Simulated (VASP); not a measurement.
OSZICAR of a VASP run on BaSrTi2O6:

### OSZICAR
```
       N       E                     dE             d eps       ncg     rms          rms(c)
DAV:   1    -0.155002029325E+03   -0.15500E+03   -0.90616E-03  2112   0.868E-01    0.779E-01
DAV:   2    -0.156235762748E+03   -0.12337E+01   -0.26826E-01  2108   0.443E+00    0.113E+01
DAV:   3    -0.154933953748E+03    0.13018E+01   -0.67463E+00  2216   0.391E+00    0.955E-01
DAV:   4    -0.154978498978E+03   -0.44545E-01   -0.55298E-02  1912   0.778E-01    0.657E-01
DAV:   5    -0.154976608347E+03    0.18906E-02   -0.51876E-03  1908   0.351E-01    0.593E-01
DAV:   6    -0.154970140977E+03    0.64674E-02   -0.11000E-03  2248   0.232E-01    0.400E-01
DAV:   7    -0.154967851708E+03    0.22893E-02   -0.78087E-04  2068   0.155E-01    0.173E-01
DAV:   8    -0.154968244487E+03   -0.39278E-03   -0.29563E-04  1720   0.693E-02    0.189E-01
DAV:   9    -0.154967827756E+03    0.41673E-03   -0.10026E-04  1968   0.459E-02    0.147E-01
DAV:  10    -0.154967410802E+03    0.41695E-03   -0.77092E-05  2184   0.645E-02    0.790E-02
DAV:  11    -0.154967582799E+03   -0.17200E-03   -0.83010E-05  1988   0.435E-02    0.132E-01
DAV:  12    -0.154967251065E+03    0.33173E-03   -0.71455E-05  2152   0.764E-02    0.314E-02
DAV:  13    -0.154967295301E+03   -0.44236E-04   -0.41038E-05  1860   0.281E-02    0.340E-02
DAV:  14    -0.154967281054E+03    0.14247E-04   -0.13594E-05  1916   0.185E-02    0.316E-02
DAV:  15    -0.154967265234E+03    0.15820E-04   -0.10467E-05  2128   0.225E-02    0.632E-03
DAV:  16    -0.154967273546E+03   -0.83121E-05   -0.74854E-06  1844   0.133E-02    0.201E-02
DAV:  17    -0.154967268595E+03    0.49508E-05   -0.11143E-06  1216   0.994E-03    0.220E-03
DAV:  18    -0.154967269413E+03   -0.81846E-06   -0.94971E-07  1008   0.400E-03
   1 F= -.15496727E+03 E0= -.15496593E+03  d E =-.401000E-02
```

### Question
Which electronic solver shows in the log?

### Answer
It is blocked Davidson (ALGO = Normal, or the opening steps of other solvers). The INCAR had ALGO = Normal.

### Question
Can the final energy be trusted as converged?

### Answer
Self-consistency was reached. It stopped with EDIFF = 1E-6, NELM = 100 (PBE GGA, plane waves, VASP's PBE PAW potentials (set 64)). This is a single-point run with the atoms held fixed, so the energy is converged for this geometry only: forces of up to 0.15 eV/Å remain.

The cell is a slab of SrTiO3 on BaTiO3 on one in-plane lattice, with vacuum above and below.
